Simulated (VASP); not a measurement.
OSZICAR of a VASP run on AuSi63:

### OSZICAR
```
       N       E                     dE             d eps       ncg     rms          rms(c)
DAV:   1    -0.349754208419E+03   -0.34975E+03   -0.13637E-05   792   0.840E-03    0.497E-03
RMM:   2    -0.349754207299E+03    0.11201E-05   -0.42705E-06   539   0.369E-03    0.204E-03
RMM:   3    -0.349754207358E+03   -0.59139E-07   -0.12634E-06   432   0.204E-03    0.121E-03
RMM:   4    -0.349754207385E+03   -0.27107E-07   -0.29190E-07   386   0.100E-03
   1 F= -.34975421E+03 E0= -.34974965E+03  d E =-.912238E-02  mag=     1.0000
```

Question: Which electronic solver shows in the log?

Answer: It is blocked Davidson (ALGO = Normal, or the opening steps of other solvers) and then RMM-DIIS (ALGO = Fast or VeryFast). The INCAR had ALGO = Fast.

Question: How was spin treated?

Answer: Collinear spin (ISPIN = 2): the summary line carries one mag value, 1.00 μB in the cell.

Question: Can the final energy be trusted as converged?

Answer: Self-consistency was reached. It stopped with EDIFF = 1E-6, NELM = 100 (PBE GGA, plane waves, VASP's PBE PAW potentials (set 64)). The cell is charged, with a uniform compensating background.  The supercell is sampled at Γ alone, which is coarse: total energies, pressure and levels can be off, energies of defects by several tenths of an eV.

The cell is a supercell with a defect, built from Si (diamond): Au_Si, charge +2. The total moment is imposed (NUPDOWN), so this need not be the lowest spin state.
